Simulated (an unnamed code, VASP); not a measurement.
# AgAu2 (Au-Ag-Au stack, (111) layers) in two plane-wave programs, part 2 of 2

One calculation is typed for both programs; each brings its own data sets. How far apart do they land? The structure shown is the start of the unnamed-code relaxation below; VASP solves that cell, so the two are compared at the walk's first step.

VASP 6.6.1 and the unnamed code.

So far: The starting structure; the unnamed code: relaxation, LDA.

### 3. VASP: single point, LDA, start cell

Level of this step: VASP Kohn-Sham DFT of a periodic cell, LDA, VASP PAW LDA potentials, recommended; plane waves and PAW (Au, Ag) (VASP).

The same cell, functional (in two slightly different forms), mesh and smearing now go to VASP, with its own data sets.

Lines of VASP's logs that name or quote its potential files are left out.

The input, INCAR:

```
SYSTEM = AgAu2
ALGO = Normal
DIPOL = 0.5 0.5 0.236
EDIFF = 1E-6
ENCUT = 520
IDIPOL = 3
ISIF = 2
ISMEAR = 1
LASPH = .TRUE.
LCHARG = .TRUE.
LDIPOL = .TRUE.
LELF = .TRUE.
LREAL = .FALSE.
LVACPOTAV = .TRUE.
LVHAR = .TRUE.
LWAVE = .FALSE.
NBANDS = 24
NELM = 100
PREC = Accurate
SIGMA = 0.2
```

The input, POSCAR:

```
AgAu2
1.0
    2.7529523431     -0.0000027479      0.0000000000
   -1.3764737918      2.3841280385      0.0000000000
    0.0000000000      0.0000000000     33.2454533171
Au Ag
2 1
Direct
    0.0000000000      0.0000000000      0.1638489798
    0.6666666667      0.3333333333      0.3090797497
    0.3333333333      0.6666666667      0.2364643648
```

The input, KPOINTS:

```
k-points
0
G
  12 12 1
  0 0 0
```

Potentials, in the order of the species: Au and Ag (LDA family, release 64).

Command:

```console
> mpirun -np 1 vasp_std > vasp.out
```

Numbers of over 12 decimals in the logs are rounded to 6 here.

Output:

```text
[banner, memory and clock lines left out]
POSCAR found type information on POSCAR AuAg
 POSCAR found :  2 types and       3 ions
 LDA part: xc-table for (Slater(with rela. corr.)+CA(PZ))
 , standard interpolation
 POSCAR, INCAR and KPOINTS ok, starting setup
 FFT: planning ... GRIDC
 FFT: planning ... GRID_SOFT
 FFT: planning ... GRID
 WAVECAR not read
 entering main loop
N       E                     dE             d eps       ncg     rms          rms(c)
DAV:   1     0.213958114294E+03    0.21396E+03   -0.13055E+04   920   0.108E+03
DAV:   2    -0.393678148285E+01   -0.21789E+03   -0.20237E+03  1152   0.228E+02
DAV:   3    -0.128482938123E+02   -0.89115E+01   -0.85405E+01  1080   0.480E+01
DAV:   4    -0.129728461445E+02   -0.12455E+00   -0.12425E+00  1144   0.575E+00
DAV:   5    -0.129749604777E+02   -0.21143E-02   -0.21142E-02  1168   0.676E-01    0.143E+01
DAV:   6    -0.120568263992E+02    0.91813E+00   -0.26109E+00  1024   0.121E+01    0.900E+00
DAV:   7    -0.119977202413E+02    0.59106E-01   -0.14598E-01  1072   0.329E+00    0.311E+00
DAV:   8    -0.119909809965E+02    0.67392E-02   -0.23577E-02  1072   0.145E+00    0.317E-01
DAV:   9    -0.119909099997E+02    0.70997E-04   -0.51218E-04  1176   0.268E-01    0.111E-01
DAV:  10    -0.119911211630E+02   -0.21116E-03   -0.28284E-04  1008   0.978E-02    0.578E-02
DAV:  11    -0.119911761204E+02   -0.54957E-04   -0.17387E-05  1096   0.263E-02    0.879E-03
DAV:  12    -0.119913007205E+02   -0.12460E-03   -0.24390E-05  1000   0.207E-02    0.572E-03
DAV:  13    -0.119913564740E+02   -0.55754E-04   -0.66795E-06   888   0.860E-03    0.386E-03
DAV:  14    -0.119914478949E+02   -0.91421E-04   -0.31574E-05  1024   0.122E-02    0.176E-03
DAV:  15    -0.119914616327E+02   -0.13738E-04   -0.15027E-06   800   0.297E-03    0.884E-04
DAV:  16    -0.119914667203E+02   -0.50877E-05   -0.20082E-07   720   0.142E-03    0.550E-04
DAV:  17    -0.119914724236E+02   -0.57033E-05   -0.66821E-07   728   0.139E-03    0.215E-04
DAV:  18    -0.119914730425E+02   -0.61884E-06   -0.36798E-08   696   0.490E-04
   1 F= -.11991473E+02 E0= -.11992374E+02  d E =0.270283E-02
```

Hardware: 1 MPI rank of an x86-64 processor (model not recorded), shared host.

OUTCAR, selected parts (step 3):

```text
 ion  position               nearest neighbor table
   1  0.000  0.000  0.164-   3 2.89   3 2.89   3 2.89
   2  0.667  0.333  0.309-   3 2.89   3 2.89   3 2.89
   3  0.333  0.667  0.236-   2 2.89   2 2.89   2 2.89   1 2.89   1 2.89   1 2.89

----------------------------------------------------------------------------------------

  volume of cell :     218.2028

  direct lattice vectors                    reciprocal lattice vectors
     2.752952343 -0.000002748  0.000000000     0.363246599  0.209720038  0.000000000
    -1.376473792  2.384128039  0.000000000     0.000000419  0.419440802  0.000000000
     0.000000000  0.000000000 33.245453317     0.000000000  0.000000000  0.030079301

 Following reciprocal coordinates:
            Coordinates               Weight
  0.000000  0.000000  0.000000      1.000000
  0.083333 -0.000000  0.000000      6.000000
  0.166667 -0.000000  0.000000      6.000000
  0.250000 -0.000000  0.000000      6.000000
  0.333333  0.000000  0.000000      6.000000
  0.416667  0.000000  0.000000      6.000000
  0.500000 -0.000000  0.000000      3.000000
  0.083333  0.083333  0.000000      6.000000
  0.166667  0.083333  0.000000     12.000000
  0.250000  0.083333  0.000000     12.000000
  0.333333  0.083333  0.000000     12.000000
  0.416667  0.083333  0.000000     12.000000
  0.166667  0.166667  0.000000      6.000000
  0.250000  0.166667  0.000000     12.000000
  0.333333  0.166667  0.000000     12.000000
  0.416667  0.166667  0.000000      6.000000
  0.250000  0.250000  0.000000      6.000000
  0.333333  0.250000  0.000000     12.000000
  0.333333  0.333333  0.000000      2.000000
   k-points           NKPTS =     19   k-points in BZ     NKDIM =     19   number of bands    NBANDS=     24
   number of dos      NEDOS =    301   number of ions     NIONS =      3
   total plane-waves  NPLWV = 100000
[...]
13      -4.9085      2.00000
     14      -4.6424      2.00000
     15      -4.4430      2.00000
     16      -3.3035      2.00000
     17      -2.7841      2.00001
     18      -0.2910     -0.00000
     19       3.3870      0.00000
     20       4.6318      0.00000
     21       5.7402      0.00000
     22       5.8029      0.00000
     23       7.1020      0.00000
     24       7.2223      0.00000

 k-point    12 :       0.4167    0.0833    0.0000
  band No.  band energies     occupation
      1      -9.1088      2.00000
      2      -8.9308      2.00000
      3      -8.8163      2.00000
      4      -8.6189      2.00000
      5      -7.5667      2.00000
      6      -7.4265      2.00000
      7      -6.6962      2.00000
      8      -5.9660      2.00000
      9      -5.6524      2.00000
     10      -5.2661      2.00000
     11      -5.0880      2.00000
     12      -4.7832      2.00000
     13      -4.5708      2.00000
     14      -4.1279      2.00000
     15      -3.9811      2.00000
     16      -1.7609     -0.03833
     17      -0.9450     -0.00000
     18       0.4245     -0.00000
     19       2.5537      0.00000
     20       2.9613      0.00000
     21       4.4666      0.00000
     22       6.4071      0.00000
     23       7.0440      0.00000
     24       8.4735      0.00000

 k-point    13 :       0.1667    0.1667    0.0000
  band No.  band energies     occupation
      1      -8.9252      2.00000
      2      -8.4755      2.00000
      3      -7.9991      2.00000
      4      -7.9790      2.00000
      5      -7.6426      2.00000
      6      -7.4423      2.00000
      7      -7.2122      2.00000
      8      -7.1187      2.00000
      9      -6.5738      2.00000
     10      -6.4148      2.00000
     11      -5.8193      2.00000
     12      -5.5492      2.00000
     13      -5.2572      2.00000
     14      -4.7899      2.00000
     15      -4.7071      2.00000
     16      -4.3398      2.00000
     17      -4.1346      2.00000
     18      -1.5305     -0.00045
     19       1.8357     -0.00000
     20       4.3916      0.00000
     21       5.4635      0.00000
     22       5.5754      0.00000
     23       6.0330      0.00000
     24       6.1079      0.00000

 k-point    14 :       0.2500    0.1667    0.0000
  band No.  band energies     occupation
      1      -8.5320      2.00000
      2      -8.4427      2.00000
      3      -8.2709      2.00000
      4      -7.9490      2.00000
      5      -7.5541      2.00000
      6      -7.2562      2.00000
      7      -6.9253      2.00000
      8      -6.7324      2.00000
      9      -6.6002      2.00000
     10      -6.3571      2.00000
     11      -5.6069      2.00000
     12      -5.4434      2.00000
     13      -5.2607      2.00000
     14      -4.7228      2.00000
     15      -4.5674      2.00000
     16      -3.1554      2.00000
     17      -2.6199      2.00140
     18      -0.3336     -0.00000
     19       3.3129      0.00000
     20       5.4936      0.00000
     21       6.1005      0.00000
     22       6.7055      0.00000
     23       6.8578      0.00000
     24       7.0996      0.00000

------------------------ aborting loop because EDIFF is reached ----------------------------------------

 vacuum level on the upper side and lower side of the slab       (xc-potential included)        -0.101        -0.099

  FORCE on cell =-STRESS in cart. coord.  units (eV):
  Direction    XX          YY          ZZ          XY          YZ          ZX
  --------------------------------------------------------------------------------------
  augment   222.40194   222.40191   226.58978    -0.00002    -0.00000    -0.00000
  -------------------------------------------------------------------------------------
  Total        0.1360272      0.1360272      0.0199491     -0.0000000     -0.0000000     -0.0000000
  in kB        0.9987943      0.9987943      0.1464785     -0.0000000     -0.0000000     -0.0000000
  external PRESSURE =       0.7146890 kB  Pullay stress =       0.0000000 kB

 VOLUME and BASIS-vectors are now :
 -----------------------------------------------------------------------------
  energy-cutoff  :      520.00
  volume of cell :      218.20
      direct lattice vectors                 reciprocal lattice vectors
     2.752952343 -0.000002748  0.000000000     0.363246599  0.209720038  0.000000000
    -1.376473792  2.384128039  0.000000000     0.000000419  0.419440802  0.000000000
     0.000000000  0.000000000 33.245453317     0.000000000  0.000000000  0.030079301

 POSITION                                       TOTAL-FORCE (eV/Angst)
 -----------------------------------------------------------------------------------
      0.00000      0.00000      5.44723        -0.000000     -0.000000     -0.011321
      1.37648      0.79471     10.27550        -0.000000      0.000000      0.011321
      0.00000      1.58942      7.86137         0.000000     -0.000000     -0.000000
 -----------------------------------------------------------------------------------
    total drift:                               -0.000000      0.000000     -0.000126

  FREE ENERGIE OF THE ION-ELECTRON SYSTEM (eV)
  ---------------------------------------------------
  free  energy   TOTEN  =       -11.9914730425 eV

  energy  without entropy=      -11.9941758702  energy(sigma->0) =      -11.99237399

 vacuum level on the upper side and lower side of the slab         3.387         3.387

[... 5 further parts left out ...]
```

The run ends at a pressure of 0.07 GPa, with forces up to 0.011 eV/Å.

### 4. Differences

Known differences besides the potentials themselves: the two LDA forms differ slightly; the unnamed code cuts the interaction across the vacuum, VASP repeats the sheet with a dipole correction (LDIPOL); the data sets hold 57 valence electrons in the unnamed code (on its PAW soft_1 files) and 33 in VASP; the cutoff is 420 eV in the unnamed code and 520 eV in VASP; VASP's log shows a relativistic correction to its local exchange, the unnamed code's none. Total energies have different zeros and are not compared.

The largest component of a force difference here is 3 meV/Å. Where the cell holds vacuum, a pressure given here is an average over it and none of the material.

### 5. Further runs

Further runs change the set-up of one program: the unnamed code's method, potentials or start, or VASP's data sets, cutoff or form of LDA. The table gives that difference for each run.

```csv
run,r.m.s. force difference (meV/Å)
as above,1.6
"VASP with GGA = CA, the Perdew-Zunger form of LDA",5.4
```

### 6. Summary of results

| Item | Value |
| --- | --- |
| r.m.s. force difference (single point, LDA, start cell) | 1.6 meV/Å |

The r.m.s. force difference is 1.6 meV/Å (single point, LDA, start cell), within the 12 meV/Å picked in this series as the mark of a large difference. The data sets hold unlike numbers of valence electrons (57 in the unnamed code and 33 in VASP), so part of the differences may come from the potentials. Single point, LDA, start cell, VASP with GGA = CA, the Perdew-Zunger form of LDA: r.m.s. force difference goes from 1.6 to 5.4 meV/Å. How closely two codes agree says nothing of how well the functional describes the real material.

[Lines on the potential files, build, host, timing and source positions are cut from VASP's logs without a mark.]

[Logs are printed without paths, hosts, clocks, repeated set-up lines and the standing remarks that a program may print on its own settings, such as how far it seeks lower states.]

[Hosts, paths, dates, database ids (printed as entryN), source tags and the programs' standing remarks are cut or masked in the printed files.]

[VASP runs that did not converge can be left out without a line of their own.]
